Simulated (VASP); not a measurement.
A convergence study with VASP on Tm (hcp): a few settings are varied, all else stays as given below, so the limit is that of these other settings. The cell's lengths are 1 % over those of the tabulated start and one atom is moved, so it is off equilibrium.

```
Tm
1.0
    1.78770    -3.09639     0.00000
    1.78770     3.09639     0.00000
    0.00000     0.00000     5.60550
Tm
2
Direct
  0.33333   0.66667   0.25000
  0.68362   0.35028   0.75000
```

These are PBE GGA, VASP's PBE PAW potentials (set 64) (plane waves; VASP) values and carry that method's errors. The last row used: ADDGRID = .TRUE., 500 eV cut-off, 13×13×8 Γ-centred mesh, first-order Methfessel-Paxton smearing of 0.10 eV, potentials Tm_3.

The 4f electrons are frozen in the core of the lanthanide potential, so the 4f levels and their magnetism are missing.

```tsv
setting	E (eV/atom)	pressure (GPa)	largest force (eV/Å)	plane waves
ADDGRID = unset, ENCUT = 200, PREC = Low	-4.4683	-1.14	0.097	410
ADDGRID = unset, ENCUT = 200, PREC = Normal	-4.4672	-1.19	0.093	410
ADDGRID = .TRUE., ENCUT = 200, PREC = Normal	-4.4671	-1.19	0.093	410
ADDGRID = .TRUE., ENCUT = 200, PREC = Accurate	-4.4671	-1.19	0.093	410
ADDGRID = unset, ENCUT = 300, PREC = Low	[?]	-0.98	0.097	747
ADDGRID = unset, ENCUT = 300, PREC = Normal	-4.4724	-1.02	0.093	747
ADDGRID = .TRUE., ENCUT = 300, PREC = Normal	-4.4724	-1.02	0.093	747
ADDGRID = .TRUE., ENCUT = 300, PREC = Accurate	-4.4724	-1.02	0.093	747
ADDGRID = unset, ENCUT = 400, PREC = Low	[?]	[?]	[?]	1142
ADDGRID = unset, ENCUT = 400, PREC = Normal	-4.4727	-1.00	0.093	1142
ADDGRID = .TRUE., ENCUT = 400, PREC = Normal	-4.4727	-1.00	0.093	1142
ADDGRID = .TRUE., ENCUT = 400, PREC = Accurate	-4.4727	-1.00	0.093	1142
ADDGRID = unset, ENCUT = 500, PREC = Low	-4.4730	-0.98	0.092	1616
ADDGRID = unset, ENCUT = 500, PREC = Normal	-4.4728	-0.99	0.093	1616
ADDGRID = .TRUE., ENCUT = 500, PREC = Normal	-4.4728	-0.99	0.093	1616
ADDGRID = .TRUE., ENCUT = 500, PREC = Accurate	-4.4728	-0.99	0.093	1616
```

Fill in the missing entries.

- ADDGRID = unset, ENCUT = 400, PREC = Low, E (eV/atom): -4.4731
- ADDGRID = unset, ENCUT = 400, PREC = Low, pressure (GPa): -0.97
- ADDGRID = unset, ENCUT = 400, PREC = Low, largest force (eV/Å): 0.091
- ADDGRID = unset, ENCUT = 300, PREC = Low, E (eV/atom): -4.4736

Left out are rungs that failed or repeat a setting and relaxations that didn't move; long series are thinned to 24 rows.

The crystal is elemental Tm, a metal, in the hcp structure. The cell was not relaxed at this level, it is distorted from the ideal structure.
